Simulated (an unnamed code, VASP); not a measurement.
One calculation of Si2GeC3, two programs

INCAR

```
SYSTEM = Si2GeC3
PREC = Accurate
ENCUT = 600
EDIFF = 1E-6
ISMEAR = 0
SIGMA = 0.02
LREAL = .FALSE.
LASPH = .TRUE.
NELM = 100
ALGO = Normal
ISIF = 3
LWAVE = .FALSE.
LCHARG = .FALSE.
GGA = PE
IBRION = 2
NSW = 100
EDIFFG = -0.01
```

The input KPOINTS:

```
regular mesh
0
G
  6 6 6
  0 0 0
```

POSCAR

```
Si2GeC3
1.0
    4.7168108684     -2.7218963427      0.0000000000
    4.7168108684      2.7218963427      0.0000000000
    0.0000000000      0.0000000000      5.1665531841
Si Ge C
4 2 6
Direct
    0.1665752792      0.4966551346      0.0041347365
    0.5033448654      0.8334247208      0.0041347365
    0.4966551346      0.1665752792      0.5041347365
    0.8334247208      0.5033448654      0.5041347365
    0.8300219557      0.1699780443      0.0061884595
    0.1699780443      0.8300219557      0.5061884595
    0.1665408158      0.4870685223      0.3739242113
    0.8203742321      0.1796257679      0.3926936150
    0.5129314777      0.8334591842      0.3739242113
    0.4870685223      0.1665408158      0.8739242113
    0.1796257679      0.8203742321      0.8926936150
    0.8334591842      0.5129314777      0.8739242113
```

Input for the unnamed code:

```yaml
crystal:
  lattice:
    - [4.7168108684, -2.7218963427, 0.0]
    - [4.7168108684, 2.7218963427, 0.0]
    - [0.0, 0.0, 5.1665531841]
  atoms:
    - { symbol: Si, position: [0.1665752792, 0.4966551346, 0.0041347365] }
    - { symbol: Si, position: [0.5033448654, 0.8334247208, 0.0041347365] }
    - { symbol: Si, position: [0.4966551346, 0.1665752792, 0.5041347365] }
    - { symbol: Si, position: [0.8334247208, 0.5033448654, 0.5041347365] }
    - { symbol: Ge, position: [0.8300219557, 0.1699780443, 0.0061884595] }
    - { symbol: Ge, position: [0.1699780443, 0.8300219557, 0.5061884595] }
    - { symbol: C, position: [0.1665408158, 0.4870685223, 0.3739242113] }
    - { symbol: C, position: [0.8203742321, 0.1796257679, 0.392693615] }
    - { symbol: C, position: [0.5129314777, 0.8334591842, 0.3739242113] }
    - { symbol: C, position: [0.4870685223, 0.1665408158, 0.8739242113] }
    - { symbol: C, position: [0.1796257679, 0.8203742321, 0.892693615] }
    - { symbol: C, position: [0.8334591842, 0.5129314777, 0.8739242113] }
basis:
  ecutwfc: 420
kpoints:
  mp_grid: { grid: [6, 6, 6] }
hamiltonian:
  xc: pbe
scf:
  occupations: { method: gaussian, width: 0.02 }
output:
  forces: true
  stress: true
  eigenvalues: true
relax:
  adjacent_minimum: "off"
  f_tol: 0.01
  max_steps: 80
  cell: { stress_tol: 0.05 }
```

Alike in both runs: task relaxation of cell and atoms; functional PBE; k mesh 6 × 6 × 6; occupations gaussian, width 0.02 eV; no spin polarisation.

|  | VASP | unnamed code |
| --- | --- | --- |
| version | VASP 6.6.1 | unnamed code |
| potentials or method | VASP PAW PBE potentials, release 64 (Si, Ge_d, C) | scalar-relativistic, plane waves, PAW |
| plane-wave cutoff (eV) | 600 | 420 |
| valence electrons in the cell | 68 | 68 |

The unnamed code gave:

* gap on the k mesh at the Fermi level, each at its own relaxed structure (eV): 2.43
* relaxed volume (Å³/atom): 11.04
* relaxed cell length with the largest relative difference (Å): 5.444

Which values does VASP return?

gap on the k mesh at the Fermi level, each at its own relaxed structure (eV): 2.42; relaxed volume (Å³/atom): 11.03; relaxed cell length with the largest relative difference (Å): 5.442.

A k mesh can miss the band edges. As with any semilocal functional, this PBE gap is likely too small.

Time and hardware:

|  | unnamed code | VASP |
| --- | --- | --- |
| wall time | 136 s | not given |
| run on | 1 thread | 1 core |
| processor | Arm Neoverse V1 | AMD EPYC 9R45 (Zen 5) |
| launch command | `dft run input.yaml --threads 1 --pin off --max-ram 2560MiB --backend cpu --events-out ev --progress --plain --runs-dir out` | `mpirun -np 1 vasp_std > vasp.out` |

Each run was timed once on a host shared with other jobs, which can slow it. The unnamed code's time covers its whole relaxation, of 4 steps. The unnamed code was a development build.
